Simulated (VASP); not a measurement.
Calculation: PBE GGA with D3 dispersion (Becke-Johnson damping), VASP's PBE PAW potentials (set 64) (plane waves; VASP).

Input for VASP

### POSCAR
```
P
1
    1.6933566095    -5.0476313688     0.0000000000
    1.6933566095     5.0476313688    -0.0000000000
    0.0000000000     0.0000000000     3.9826015729
P
4
Direct
  0.1080562677   0.8919437323   0.9338569832
  0.3919437323   0.6080562677   0.4338569832
  0.6080562677   0.3919437323   0.5661430168
  0.8919437323   0.1080562677   0.0661430168
```

**INCAR**
```
# general
SYSTEM=P
PREC  =Accurate
ENCUT =520
LREAL =.False.
LASPH =.True.

# electronic loop
EDIFF =1E-6
NELM  =100
ALGO  =Normal

# smearing
ISMEAR=1
SIGMA =0.1

# functional
GGA   =PE
IVDW  =12

# ions
IBRION=2
NSW   =60
ISIF  =3
EDIFFG=-0.02

# output
LWAVE =.False.
LCHARG=.False.
```

KPOINTS:
```
Automatic mesh
0
Gamma
9 9 7
0 0 0
```

POTCAR, in this order: P (PBE.64 set). Program: vasp_std.

Energy and stress use the plane-wave basis of the starting cell.

Question: Estimate the energy per atom (σ→0), dispersion energy, volume per atom, band gap (on the k-mesh).

Answer: 
| Property | Value |
|---|---|
| energy per atom (σ→0) | -5.742 eV/atom |
| dispersion energy | -1.600 eV |
| band gap (on the k-mesh) | none (metal, semimetal or under 0.01 eV) |
| volume per atom | 17.55 Å³/atom |

### OSZICAR
```
...
   9 F= -.22968291E+02 E0= -.22968121E+02  d E =-.112068E-03
       N       E                     dE             d eps       ncg     rms          rms(c)
DAV:   1    -0.213685904044E+02    0.92169E-03   -0.17068E-03  3406   0.260E-01    0.393E-02
DAV:   2    -0.213685880349E+02    0.23695E-05   -0.11840E-04  3664   0.737E-02    0.181E-02
DAV:   3    -0.213685824072E+02    0.56277E-05   -0.47445E-06  3378   0.156E-02    0.907E-03
DAV:   4    -0.213685810245E+02    0.13827E-05   -0.38603E-06  3142   0.125E-02    0.193E-03
DAV:   5    -0.213685812643E+02   -0.23973E-06   -0.32650E-07  1556   0.419E-03
  10 F= -.22968326E+02 E0= -.22968153E+02  d E =-.146850E-03
```

The compound is P in the black structure. This run relaxes it. Symmetry was kept, so distortions that lower it aren't found. The start is the result of an earlier pass.
